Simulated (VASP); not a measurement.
Method: r2SCAN meta-GGA, VASP's PBE PAW potentials (set 64) (plane waves; VASP).

VASP ran on this input.

**INCAR**
```
! general
SYSTEM =InN
PREC   =Accurate
ENCUT  =520
LREAL  =F   ! projection in real space or not
LASPH  =T   ! aspherical one-centre terms

! electronic loop
EDIFF  =1E-6
NELM   =100   ! most electronic steps
ALGO   =Normal
LMAXMIX=4
LMIXTAU=T

! smearing
ISMEAR =0   ! Gaussian
SIGMA  =0.05

! functional
METAGGA=R2SCAN

! ions
IBRION =2   ! conjugate gradients
NSW    =60   ! most ionic steps
ISIF   =3   ! ions, shape and volume
EDIFFG =-0.01   ! ionic stop

! output
LWAVE  =F
LCHARG =F
```

### POSCAR
```
InN
1.0
  0.0000000000   2.4900000000   2.4900000000
  2.4900000000   0.0000000000   2.4900000000
  2.4900000000   2.4900000000   0.0000000000
In N
1 1
direct
  0.0000000000   0.0000000000   0.0000000000
  0.2500000000   0.2500000000   0.2500000000
```

File KPOINTS:
```
Regular mesh
0
gamma
 8 8 8
0 0 0
```

POTCAR, in this order: In_d N (PBE.64 set). Program: vasp_std.

Question: What will the output report for the number of irreducible k-points (NKPTS), number of bands (NBANDS), largest plane-wave count, number of space-group operations, FFT grid (NGX, NGY, NGZ)?

Answer: 
```
Item                                          Result
--------------------------------------  ------------
number of irreducible k-points (NKPTS)            29
number of bands (NBANDS)                          13
largest plane-wave count                         869
number of space-group operations                  24
FFT grid (NGX, NGY, NGZ)                28 × 28 × 28
```

The compound is InN in the zinc blende structure, a metastable form; wurtzite is the usual one. This run relaxes it. Symmetry was kept, so distortions that lower it aren't found.
